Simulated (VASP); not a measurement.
Consider the following.

```xyz
12
Lattice="4.4014 0.0000 0.0000 0.0000 2.7474 0.0000 0.0000 0.0000 29.3163" Properties=species:S:1:pos:R:3 pbc="T T T"
Tc     1.1003     1.3737     9.1064
Tc     3.3010     0.0000     8.3133
Tc     1.1003     0.0000    11.4857
Tc     3.3010     1.3737    10.6926
Tc     1.1003     1.3737    13.8650
Tc     3.3010     0.0000    13.0719
Tc     1.1003     0.0000    16.2444
Tc     3.3010     1.3737    15.4512
Tc     1.1003     1.3737    18.6237
Tc     3.3010     0.0000    17.8305
Tc     1.1003     0.0000    21.0029
Tc     3.3010     1.3737    20.2099
```

Method: PBE GGA, VASP's PBE PAW potentials (set 64) (plane waves; VASP). Run with PREC = Normal, EDIFF = 1E-5, 400 eV cut-off, 6×10×1 Γ-centred mesh, first-order Methfessel-Paxton smearing of 0.10 eV, potentials Tc_pv.

Problem. The ions are relaxed. What does this cell relax into?

Solution. 
```xyz
12
Lattice="4.4014 0.0000 0.0000 0.0000 2.7474 0.0000 0.0000 0.0000 29.3163" Properties=species:S:1:pos:R:3 pbc="T T T"
Tc     1.1003     1.3737     9.1142
Tc     3.3010     0.0000     8.4232
Tc     1.1003     0.0000    11.4526
Tc     3.3010     1.3737    10.6704
Tc     1.1003     1.3737    13.8463
Tc     3.3010     0.0000    13.0863
Tc     1.1003     0.0000    16.2300
Tc     3.3010     1.3737    15.4700
Tc     1.1003     1.3737    18.6459
Tc     3.3010     0.0000    17.8637
Tc     1.1003     0.0000    20.8931
Tc     3.3010     1.3737    20.2021
```

Problem. How much energy does the relaxation gain?

Solution. The energy (σ→0) changes by -13.4 meV/atom, in 10 ionic steps.

The cell is a thin slab with vacuum, built from Tc (hcp): (100) face.
